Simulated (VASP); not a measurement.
# Sc3Zn2Sn3 (a cell with a defect) in VASP: further runs, part 2 of 2

VASP 6.6.1.

**3. Single point, PBE**

Contents of INCAR:

```
PREC = Accurate ; ENCUT = 520
EDIFF = 1E-7 ; ISMEAR = 0
SIGMA = 0.1 ; LREAL = F
LASPH = T ; NELM = 100
ALGO = Fast ; ISIF = 2
LWAVE = F ; LCHARG = F
GGA = PE ; NBANDS = 60
```

Contents of KPOINTS:

```
regular mesh
0
Gamma
  4 4 2
```

Contents of POSCAR:

```
Sc3Zn2Sn3
1.0
    2.3810820000      4.1037420000     -0.0136430000
   -2.4185780000      4.1253900000     -0.0214970000
    0.0171950000     -0.0444190000     10.5803690000
Sn Zn Sc
3 2 3
Direct
    0.9803579187      0.9403717996      0.9947631501
    0.6685099729      0.6602643190      0.3650301028
    0.7015087933      0.6806927352      0.6299804417
    0.9886831325      0.0397962526      0.2914644191
    0.0085365699      0.9792849967      0.7175851007
    0.3159769706      0.2654680274      0.4903782316
    0.3308790631      0.3115650389      0.1730251465
    0.3620188317      0.3139544688      0.8322679580
```

Potentials or basis: VASP PAW PBE potentials, release 64 (Sn_d, Zn, Sc_sv).

Command:

```bash
> cat potpaw_PBE.64/Sn_d/POTCAR potpaw_PBE.64/Zn/POTCAR potpaw_PBE.64/Sc_sv/POTCAR > POTCAR
> mpirun -np 1 vasp_std > vasp.out
```

OUTCAR:

```text
PREC = Accurate
   ENCUT = 520
   EDIFF = 1E-7
   ISMEAR = 0
   LREAL = F
   LASPH = T
   NELM = 100
   ISIF = 2
   GGA = PE

 ion  position               nearest neighbor table
   1  0.980  0.940  0.995-   5 2.95   8 3.10   8 3.13   4 3.17   7 3.24   7 3.29   7 3.51   8 3.56

   2  0.669  0.660  0.365-   4 2.69   3 2.81   6 2.85   4 2.92   4 2.99   6 3.01   6 3.36   7 3.40
                             7 3.41   7 3.47
   3  0.702  0.681  0.630-   5 2.65   2 2.81   6 2.89   6 2.99   5 3.02   5 3.08   8 3.39   8 3.47

   4  0.989  0.040  0.291-   2 2.69   7 2.83   2 2.92   2 2.99   7 3.00   6 3.09   1 3.17
   5  0.009  0.979  0.718-   3 2.65   8 2.94   1 2.95   3 3.02   8 3.03   8 3.07   3 3.08
   6  0.316  0.265  0.490-   2 2.85   3 2.89   3 2.99   2 3.01   4 3.09   2 3.36   7 3.37
   7  0.331  0.312  0.173-   4 2.83   4 3.00   1 3.24   1 3.29   6 3.37   2 3.40   2 3.41   2 3.47
                             1 3.51
   8  0.362  0.314  0.832-   5 2.94   5 3.03   5 3.07   1 3.10   1 3.13   3 3.39   3 3.47   1 3.56

  LATTYP: Found a triclinic cell.
 ALAT       =     4.7821359574
 B/A-ratio  =     0.9921333184
 C/A-ratio  =     2.2125000851
 COS(alpha) =     0.0056911094
 COS(beta)  =     0.0089388081
 COS(gamma) =     0.4923546689

  Lattice vectors:

 A1 = (  -2.4185780000,   4.1253900000,  -0.0214970000)
 A2 = (   2.3810820000,   4.1037420000,  -0.0136430000)
 A3 = (  -0.0171950000,   0.0444190000, -10.5803690000)

Analysis of symmetry for initial positions (statically):
=====================================================================
 Subroutine PRICEL returns:
 Original cell was already a primitive cell.

 Routine SETGRP: Setting up the symmetry group for a
 triclinic supercell.

 Subroutine GETGRP returns: Found  1 space group operations
 (whereof  1 operations were pure point group operations)
 out of a pool of  2 trial point group operations.

The static configuration has the point symmetry C_1 .

Analysis of symmetry for dynamics (positions and initial velocities):
=====================================================================
 Subroutine PRICEL returns:
 Original cell was already a primitive cell.

 Routine SETGRP: Setting up the symmetry group for a
 triclinic supercell.

 Subroutine GETGRP returns: Found  1 space group operations
 (whereof  1 operations were pure point group operations)
 out of a pool of  2 trial point group operations.

The dynamic configuration has the point symmetry C_1 .

 Subroutine INISYM returns: Found  1 space group operations
 (whereof  1 operations are pure point group operations),
 and found     1 'primitive' translations

----------------------------------------------------------------------------------------

                                     Primitive cell

  volume of cell :     208.9380

  direct lattice vectors                    reciprocal lattice vectors
     2.381082000  4.103742000 -0.013643000     0.208900194  0.122472098  0.000174668
    -2.418578000  4.125390000 -0.021497000    -0.207805635  0.120576238  0.000843930
     0.017195000 -0.044419000 10.580369000    -0.000152847  0.000402908  0.094516602

  length of vectors
     4.744516416  4.782135957 10.580476213     0.242154364  0.240255121  0.094517584
[... 54 lines left out ...]
  0.250000  0.250000  0.000000      2.000000
  0.500000  0.250000  0.000000      2.000000
[... 12 lines left out ...]
  0.250000  0.500000  0.500000      2.000000
  0.500000  0.500000  0.500000      1.000000
   k-points           NKPTS =     20   k-points in BZ     NKDIM =     20   number of bands    NBANDS=     60
   number of dos      NEDOS =    301   number of ions     NIONS =      8
   total plane-waves  NPLWV = 103680
   dimension x,y,z NGX =    36 NGY =   36 NGZ =   80
   dimension x,y,z NGXF=    72 NGYF=   72 NGZF=  160
   ions per type =               3   2   3
   NGX,Y,Z   is equivalent  to a cutoff of  12.61, 12.52, 12.57 a.u.
   NGXF,Y,Z  is equivalent  to a cutoff of  25.23, 25.03, 25.14 a.u.
 SYSTEM =  unknown system
   PREC   = accura    normal or accurate (medium, high low for compatibility)
   ISTART =      0    job   : 0-new  1-cont  2-samecut
   ICHARG =      2    charge: 1-file 2-atom 10-const
   ISPIN  =      1    spin polarized calculation?
   LNONCOLLINEAR =      F non collinear calculations
   LSORBIT =      F    spin-orbit coupling
   LASPH  =      T    aspherical Exc in radial PAW
   ENCUT  =  520.0 eV  38.22 Ry    6.18 a.u.   8.82  8.89 19.67*2*pi/ulx,y,z
   NELM   =    100;   NELMIN=  2; NELMDL= -5     # of ELM steps
   EDIFF  = 0.1E-06   stopping-criterion for ELM
   LREAL  =      F    real-space projection
   EDIFFG = 0.1E-05   stopping-criterion for IOM
   NSW    =      0    number of steps for IOM
   IBRION =     -1    ionic relax: 0-MD 1-quasi-New 2-CG
   NFREE  =      0    steps in history (QN), initial steepest desc. (CG)
   ISIF   =      2    stress and relaxation
   ISYM   =      2    0-nonsym 1-usesym 2-fastsym
   POTIM  = 0.5000    time-step for ionic-motion
   TEBEG  =    0.0;   TEEND  =   0.0 temperature during run
   PSTRESS=    0.0 pullay stress
   NELECT =      99.0000    total number of electrons
   NUPDOWN=      -1.0000    fix difference up-down
   EMIN   =  10.00;   EMAX   =-10.00  energy-range for DOS
   EFERMI =   0.00;   METHOD = LEGACY
   ISMEAR =     0;   SIGMA  =   0.10  broadening in eV -4-tet -1-fermi 0-gaus
   EFERMI_NEDOS =   21; number of points for ismear=-14 and -15
   IALGO  =     68    algorithm
   IMIX   =      4    mixing-type and parameters
     AMIX     =   0.40;   BMIX     =  1.00
     AMIX_MAG =   1.60;   BMIX_MAG =  1.00
  volume/ion in A,a.u.               =      26.12       176.25
  Fermi-wavevector in a.u.,A,eV,Ry     =   1.276284  2.411827 22.162549  1.628901
  Thomas-Fermi vector in A             =   2.408949
   LORBIT       =      0    0 simple, 1 ext, 2 COOP (PROOUT), +10 PAW based schemes
   GGA     = PE    functional components
   LHFCALC =     F    Hartree Fock is set to
   AEXX    =    0.0000 exact exchange contribution
   IVDW    =     0    specifies the selected vdW correction
   LEPSILON=     F    determine dielectric tensor
   LRPA    =     F    only Hartree local field effects (RPA)
 non-spin polarized calculation
 RMM-DIIS sequential band-by-band and
 Gauss-broadening in eV      SIGMA  =   0.10
  energy-cutoff  :      520.00
  volume of cell :      208.94
 maximum number of plane-waves:      5646
   NGX = 17   NGY = 17   NGZ = 39

 number of electron      98.9999995 magnetization

 Free energy of the ion-electron system (eV)
  ---------------------------------------------------
  ext. energy  EPLUGINS =         0.00000000
  ---------------------------------------------------
  free energy    TOTEN  =       -33.71462206 eV

  energy without entropy =      -33.67778998  energy(sigma->0) =      -33.69620602

 E-fermi :   4.6636     XC(G=0):  -9.7007

 val. band max:        4.6479049448   @ k =   0.0000   0.0000   0.0000
 cond. band min:       4.6772733130   @ k =   0.2500   0.5000   0.5000
 fundamental gap:      0.0293683682
 Fermi energy:         4.6635609273

 k-point     1 :       0.0000    0.0000    0.0000
  band No.  band energies     occupation
      1     -45.7541      2.00000
      2     -45.7475      2.00000
      3     -45.6089      2.00000
      4     -24.4183      2.00000
      5     -24.4124      2.00000
      6     -24.3780      2.00000
[... 1249 lines left out ...]
     59       6.4084      0.00000
     60       6.7387      0.00000

------------------------ aborting loop because EDIFF is reached ----------------------------------------

  FORCE on cell =-STRESS in cart. coord.  units (eV):
  Direction    XX          YY          ZZ          XY          YZ          ZX
  --------------------------------------------------------------------------------------
  -------------------------------------------------------------------------------------
  Total       -4.6089688     -6.3201864     -4.3406690     -0.6716424      1.0496879     -0.0085805
  in kB      -35.3424674    -48.4644167    -33.2850925     -5.1502843      8.0492103     -0.0657970
  external PRESSURE =     -39.0306589 kB  Pullay stress =       0.0000000 kB

 VOLUME and BASIS-vectors are now :
 -----------------------------------------------------------------------------
  energy-cutoff  :      520.00
  volume of cell :      208.94
      direct lattice vectors                 reciprocal lattice vectors
     2.381082000  4.103742000 -0.013643000     0.208900194  0.122472098  0.000174668
    -2.418578000  4.125390000 -0.021497000    -0.207805635  0.120576238  0.000843930
     0.017195000 -0.044419000 10.580369000    -0.000152847  0.000402908  0.094516602

 POSITION                                       TOTAL-FORCE (eV/Angst)
 -----------------------------------------------------------------------------------
      0.07705      7.85835     10.49137        -0.076000      0.329298      0.306294
      0.00115      5.45103      3.83884        -0.012715     -0.401642     -1.869567
      0.03487      5.65895      6.64122         0.263431     -0.902844      1.896192
      2.26290      4.20853      3.06946         0.382910     -0.602447     -0.044490
     -2.33581      4.04309      7.57115         0.050453      0.630370     -0.115595
      0.11874      2.37007      5.17836        -0.460213      0.984021      0.195535
      0.03728      2.63548      1.81946        -0.066503      0.228082     -0.653825
      0.11698      2.74385      8.79401        -0.081363     -0.264839      0.285455
 -----------------------------------------------------------------------------------
    total drift:                               -0.000299      0.000683      0.001535

  FREE ENERGIE OF THE ION-ELECTRON SYSTEM (eV)
  ---------------------------------------------------
  free  energy   TOTEN  =       -33.7146220563 eV

  energy  without entropy=      -33.6777899821  energy(sigma->0) =      -33.69620602
```

Wall time 4.3 min (1 thread of Intel Xeon 6975P-C (Granite Rapids), shared host); peak memory 0.44 GiB.

Results:

- Free energy: -33.7146 eV
- Pressure: -3.9 GPa
- Largest force: 2.117 eV/Å
- Band gap on the k mesh: none (metal or under the smearing width)

Forces in eV/Å, atoms in the order of the input:
```
Sn  -0.076  0.329  0.306
Sn  -0.013 -0.402 -1.870
Sn   0.263 -0.903  1.896
Zn   0.383 -0.602 -0.044
Zn   0.050  0.630 -0.116
Sc  -0.460  0.984  0.196
Sc  -0.067  0.228 -0.654
Sc  -0.081 -0.265  0.285
```

Caveat: the k mesh is coarse (spacing up to 0.38 Å⁻¹), so the values aren't converged.

**4. Single point, PBE**

Contents of INCAR:

```
PREC = Accurate
ENCUT = 520
EDIFF = 1E-7
ISMEAR = 0
SIGMA = 0.1
LREAL = False
LASPH = True
NELM = 100
ALGO = Fast
ISIF = 2
LWAVE = False
LCHARG = False
GGA = PE
NBANDS = 60
```

Contents of KPOINTS:

```
Automatic mesh
0
Gamma
  4 4 2
```

Contents of POSCAR:

```
Sc3Zn2Sn3
1.0
    2.3810820000      4.1037420000     -0.0136430000
   -2.4185780000      4.1253900000     -0.0214970000
    0.0171950000     -0.0444190000     10.5803690000
Sn Zn Sc
3 2 3
Direct
    0.9823206349      0.9391893207      0.9944545935
    0.6697987074      0.6553897462      0.3614757649
    0.7004685104      0.6783183495      0.6329674609
    0.9875794253      0.0412156381      0.2907032409
    0.0103584657      0.9834492493      0.7172644479
    0.3165518310      0.2790903895      0.4898522275
    0.3364068480      0.3151640627      0.1712461711
    0.3580489485      0.3143165389      0.8340308097
```

Command:

```bash
> cat potpaw_PBE.64/Sn_d/POTCAR potpaw_PBE.64/Zn/POTCAR potpaw_PBE.64/Sc_sv/POTCAR > POTCAR
> mpirun -np 1 vasp_std > vasp.out
```

Run time: 5 min. Hardware: 1 thread of Intel Xeon 6975P-C (Granite Rapids), shared host; peak memory 0.44 GiB.

Results (log left out):

- Free energy: -33.9408 eV
- Pressure: -4.5 GPa
- Largest force: 1.672 eV/Å
- Band gap on the k mesh: none (metal or under the smearing width)

Forces in eV/Å, atoms in the order of the input:
```
Sn  -0.120  0.352  0.300
Sn  -0.296 -0.222 -1.413
Sn   0.101 -0.771  1.481
Zn   0.511 -0.544 -0.050
Zn   0.046  0.487 -0.131
Sc  -0.134  0.785  0.177
Sc  -0.066  0.126 -0.589
Sc  -0.041 -0.214  0.226
```

Stress tensor (GPa, compression positive):
```
-4.14 -0.33 -0.09
-0.33 -5.14  0.73
-0.09  0.73 -4.17
```

Levels at points of the mesh, in eV from the Fermi level:
```csv
k point,band 47,band 48,band 49,band 50,band 51,band 52,band 53,band 54
"(0.00, 0.00, 0.00)",-0.42,-0.36,-0.25,-0.02,0.06,0.11,0.34,0.55
"(0.50, 0.00, 0.00)",-1.64,-1.17,-0.44,-0.08,0.17,0.42,0.54,0.99
"(0.00, 0.50, 0.00)",-1.69,-1.11,-0.34,-0.14,0.19,0.53,0.63,0.97
"(0.50, 0.50, 0.00)",-1.56,-1.07,-0.76,-0.18,0.26,0.43,0.80,0.86
"(0.00, 0.00, 0.50)",-0.74,-0.26,-0.11,-0.06,0.24,0.39,0.47,0.62
"(0.50, 0.00, 0.50)",-1.72,-0.77,-0.66,-0.17,0.17,0.46,0.85,1.04
"(0.00, 0.50, 0.50)",-1.72,-0.70,-0.52,-0.12,0.19,0.44,0.79,1.03
"(0.50, 0.50, 0.50)",-2.04,-0.76,-0.69,-0.34,0.53,0.83,0.92,1.09
```

Caveat: the k mesh is coarse (spacing up to 0.38 Å⁻¹), so the values aren't converged.
